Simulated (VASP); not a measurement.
```
Li3N
1.0
    1.82500    -3.16099     0.00000
    1.82500     3.16099     0.00000
    0.00000     0.00000     3.87000
Li N
3 1
Direct
  0.33333   0.66667   0.00000
  0.66667   0.33333   0.00000
  0.00000   0.00000   0.50000
  0.00000   0.00000   0.00000
```

The base run (VASP): PBE GGA, plane waves, VASP's PBE PAW potentials (set 64). Run with 520 eV cut-off, 6×6×5 Γ-centred mesh, Gaussian smearing of 0.050 eV, potentials Li_sv N.

The base run took about 8 core-seconds. Times come from single runs on busy shared machines, so they are rough: good to a factor of about 2.

Pressures at a finite cut-off, here 520 eV, hold a Pulay part, which wasn't tested here.

```json
[
 {"setting": "IVDW = 12", "cost over the base run": "within a factor of 2", "electronic steps": "14", "pressure (GPa)": "-3.98"},
 {"setting": "IVDW = 11", "cost over the base run": "within a factor of 2", "electronic steps": "14", "pressure (GPa)": "-3.04"},
 {"setting": "base run", "cost over the base run": "reference", "electronic steps": "14", "pressure (GPa)": "-0.50"},
 {"setting": "GGA = PS", "cost over the base run": "within a factor of 2", "electronic steps": "14", "pressure (GPa)": "-1.47"},
 {"setting": "GGA = 91", "cost over the base run": "within a factor of 2", "electronic steps": "14", "pressure (GPa)": "-0.46"},
 {"setting": "AGGAC = 0.0, GGA = BO, LUSE_VDW = .TRUE., PARAM1 = 0.1833333333, PARAM2 = 0.22", "cost over the base run": "about 3 times", "electronic steps": "14", "pressure (GPa)": "-1.16"},
 {"setting": "GGA removed, LMIXTAU = .TRUE., METAGGA = R2SCAN", "cost over the base run": "about 7 times", "electronic steps": "24", "pressure (GPa)": "-1.33"}
]
```

Left out are runs that failed, have no time on record or changed the cell.

The compound is Li3N in the alpha structure. The cell was not relaxed at this level.
